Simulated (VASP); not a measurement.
## SnS (space group Cmcm): computed properties

These are PBEsol GGA, VASP's PBE PAW potentials (set 64) (plane waves; VASP 6.6.1) values and carry that method's errors.

```json
{
  "space_group": "Cmcm (63)",
  "cell": "a = 4.035 Å, b = 11.302 Å, c = 4.040 Å, α = 90.00°, β = 90.00°, γ = 90.00°",
  "volume_per_atom": "23.04 Å³/atom",
  "band gap (over mesh and band path)": "0.01 eV",
  "smallest direct gap (over mesh and band path)": "0.58 eV",
  "density": "5.43 g/cm³"
}
```

```cif
data_S2Sn2
_chemical_formula_sum 'Sn2 S2'
_space_group_name_H-M_alt 'P 1'
_space_group_IT_number 1
_cell_length_a 6.00053
_cell_length_b 6.00053
_cell_length_c 4.04037
_cell_angle_alpha 90.000
_cell_angle_beta 90.000
_cell_angle_gamma 140.702
loop_
_space_group_symop_operation_xyz
  'x, y, z'
loop_
_atom_site_label
_atom_site_type_symbol
_atom_site_fract_x
_atom_site_fract_y
_atom_site_fract_z
_atom_site_occupancy
Sn1 Sn 0.87729 0.12271 0.75000 1
Sn2 Sn 0.12271 0.87729 0.25000 1
S1 S 0.64826 0.35174 0.75000 1
S2 S 0.35174 0.64826 0.25000 1
```

Unless said otherwise, spin-orbit coupling is left out, though it shifts the bands of the heavy elements here.

The structure comes from a computed database's SnS entry (Cmcm); how it stands against other phases isn't given here. It was relaxed first, which changed the volume by -7 %. Symmetry was kept, so distortions that lower it aren't found.
